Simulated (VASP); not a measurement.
Input:

```
SnC62
1.0
    7.14656     0.00000     0.00000
    0.00000     7.14656     0.00000
    0.00000     0.00000     7.14656
C Sn
62 1
Direct
  0.50000   0.00000   0.00000
  0.62355   0.12328   0.13196
  0.74871   0.25381   0.00365
  0.87234   0.37285   0.12292
  0.74503   0.00663   0.25574
  0.87584   0.12239   0.38044
  0.00000   0.00000   0.00000
  0.12500   0.12500   0.12500
  0.25000   0.25000   0.00000
  0.36878   0.37051   0.13097
  0.50614   0.50300   0.00326
  0.62446   0.63105   0.12369
  0.75000   0.75000   0.00000
  0.87500   0.87500   0.12500
  0.25000   0.00000   0.25000
  0.37895   0.12816   0.36974
  0.50584   0.24843   0.24713
  0.75164   0.49955   0.24657
  0.87975   0.62050   0.37117
  0.50224   0.99971   0.49402
  0.61994   0.11957   0.62469
  0.75057   0.25642   0.50118
  0.87537   0.38092   0.63088
  0.75000   0.00000   0.75000
  0.87500   0.12500   0.87500
  0.00000   0.50000   0.00000
  0.12500   0.62500   0.12500
  0.25000   0.75000   0.00000
  0.37500   0.87500   0.12500
  0.00000   0.25000   0.25000
  0.12500   0.37500   0.37500
  0.25144   0.49896   0.25054
  0.37481   0.62500   0.38085
  0.49668   0.74369   0.24948
  0.62500   0.87500   0.37500
  0.00000   0.00000   0.50000
  0.12500   0.12500   0.62500
  0.25130   0.24833   0.50194
  0.37503   0.36925   0.62216
  0.62624   0.61822   0.62318
  0.74358   0.74477   0.49550
  0.87500   0.87500   0.62500
  0.25000   0.00000   0.75000
  0.37500   0.12500   0.87500
  0.49941   0.25564   0.75133
  0.62500   0.37500   0.87500
  0.74745   0.49881   0.75194
  0.87500   0.62500   0.87500
  0.00000   0.75000   0.25000
  0.12500   0.87500   0.37500
  0.00000   0.50000   0.50000
  0.12500   0.62500   0.62500
  0.25000   0.75000   0.50000
  0.37500   0.87500   0.62500
  0.00000   0.25000   0.75000
  0.12500   0.37500   0.87500
  0.25000   0.50000   0.75000
  0.37500   0.62500   0.87500
  0.50000   0.75000   0.75000
  0.62500   0.87500   0.87500
  0.00000   0.75000   0.75000
  0.12500   0.87500   0.87500
  0.50460   0.49545   0.50567
```
Cell charge +1.

The numbers are results of PBE GGA, VASP's PBE PAW potentials (set 64) (plane waves; VASP), not measurements. Numerical set-up: PREC = Normal, LREAL = Auto, ISYM = 0, NELECT = 251.0, EDIFF = 1E-5, 400 eV cut-off, 1×1×1 Γ-centred mesh, Gaussian smearing of 0.050 eV, potentials C Sn. Starting moments (MAGMOM): 63*0.0476. The cell's moment is fixed (NUPDOWN = 3). This holds the defect in an excited high-spin state, not its ground state: in the relaxed cell an empty spin-down level lies below the highest filled spin-up level.

At this cut-off the stress carries a Pulay error, which pulls relaxed volumes low. The cell is charged, with a uniform compensating background. The supercell is sampled at Γ alone, which is coarse: total energies, pressure and levels can be off, energies of defects by several tenths of an eV.

Task: The ions are relaxed. Give the cell that the relaxation ends in.

Result: 
```
SnC62
1.0
    7.14656     0.00000     0.00000
    0.00000     7.14656     0.00000
    0.00000     0.00000     7.14656
C Sn
62 1
Direct
  0.49816   0.00013   0.00069
  0.62135   0.12682   0.12738
  0.74662   0.25314   0.00415
  0.87297   0.37838   0.12737
  0.74663   0.00359   0.25373
  0.87295   0.12680   0.37901
  0.99771   0.00204   0.00264
  0.12195   0.12584   0.12641
  0.24469   0.25050   0.99971
  0.36890   0.37307   0.12067
  0.49843   0.50132   0.00071
  0.62668   0.63083   0.12067
  0.74924   0.75507   0.99970
  0.87391   0.87779   0.12643
  0.24469   0.99914   0.25105
  0.36893   0.12011   0.37363
  0.47976   0.23812   0.23866
  0.76164   0.52001   0.23865
  0.87962   0.63082   0.37363
  0.49845   0.00017   0.50190
  0.62669   0.12007   0.63143
  0.76165   0.23809   0.52063
  0.87965   0.37305   0.63141
  0.74928   0.99909   0.75564
  0.87395   0.12581   0.87840
  0.99965   0.50161   0.00071
  0.12237   0.62604   0.12195
  0.24910   0.75065   0.99919
  0.37370   0.87739   0.12196
  0.99616   0.25316   0.25371
  0.12327   0.37519   0.37572
  0.24329   0.50348   0.24619
  0.36122   0.63853   0.35689
  0.49628   0.75646   0.24620
  0.62459   0.87649   0.37573
  0.99961   0.00014   0.50219
  0.12240   0.12140   0.62661
  0.24331   0.24568   0.50398
  0.36123   0.35629   0.63908
  0.64345   0.63852   0.63908
  0.75412   0.75648   0.50398
  0.87835   0.87736   0.62662
  0.24914   0.99865   0.75120
  0.37371   0.12138   0.87795
  0.49632   0.24563   0.75700
  0.62462   0.37515   0.87705
  0.75412   0.50345   0.75701
  0.87835   0.62604   0.87794
  0.00061   0.75507   0.25105
  0.12333   0.87643   0.37550
  0.99960   0.50132   0.50188
  0.12683   0.62327   0.62383
  0.25002   0.74972   0.49854
  0.37646   0.87292   0.62384
  0.00064   0.25047   0.75564
  0.12337   0.37491   0.87696
  0.25005   0.49801   0.75029
  0.37647   0.62328   0.87347
  0.50175   0.74972   0.75026
  0.62481   0.87637   0.87697
  0.00113   0.75062   0.75120
  0.12539   0.87440   0.87493
  0.56138   0.43839   0.43900
```
Cell charge +1. The cell ends with 3.00 μB, on the first 30 sites 0.03 0.01 0.02 0.01 0.02 0.01 0.02 0.01 0.03 0.02 0.02 0.02 0.03 0.01 0.03 0.02 0.17 0.17 0.02 0.02 0.02 0.17 0.02 0.03 0.01 0.03 0.03 0.01 0.03 0.02 μB.

Task: How much energy does the relaxation gain?

Result: The energy (σ→0) changes by -339.3 meV/atom, in 23 ionic steps.

| step | E(σ→0) (eV) | max force (eV/Å) | pressure (GPa) | volume (Å³) |
|---|---|---|---|---|
| 1 | -540.8869 | 39.306 | 18.75 | 365.00 |
| 2 | -488.9639 | 61.136 | 41.32 | 365.00 |
| 3 | -536.2458 | 18.471 | 16.27 | 365.00 |
| 4 | -551.5933 | 10.612 | 8.78 | 365.00 |
| 5 | -558.1218 | 6.946 | 5.38 | 365.00 |
| 6 | -558.4316 | 7.739 | 5.94 | 365.00 |
| 7 | -558.6471 | 5.576 | 5.44 | 365.00 |
| 8 | -558.6538 | 5.837 | 5.49 | 365.00 |
| 9 | -559.3448 | 5.205 | 5.99 | 365.00 |
| 10 | -560.7693 | 2.369 | 4.89 | 365.00 |
| 11 | -561.6640 | 1.866 | 4.63 | 365.00 |
| 12 | -561.6639 | 1.867 | 4.63 | 365.00 |
| 13 | -561.7856 | 1.850 | 5.36 | 365.00 |
| 14 | -562.0221 | 1.087 | 4.87 | 365.00 |
| 15 | -562.1937 | 0.914 | 4.70 | 365.00 |
| 16 | -562.2138 | 0.593 | 4.69 | 365.00 |
| 17 | -562.2455 | 0.337 | 4.66 | 365.00 |
| 18 | -562.2496 | 0.228 | 4.66 | 365.00 |
| 19 | -562.2575 | 0.128 | 4.71 | 365.00 |
| 20 | -562.2577 | 0.106 | 4.70 | 365.00 |
| 21 | -562.2595 | 0.072 | 4.69 | 365.00 |
| 22 | -562.2596 | 0.075 | 4.69 | 365.00 |
| 23 | -562.2601 | 0.030 | 4.69 | 365.00 |

The cell is a supercell with a defect, built from C (diamond): Sn_C-vac_C, charge +1.
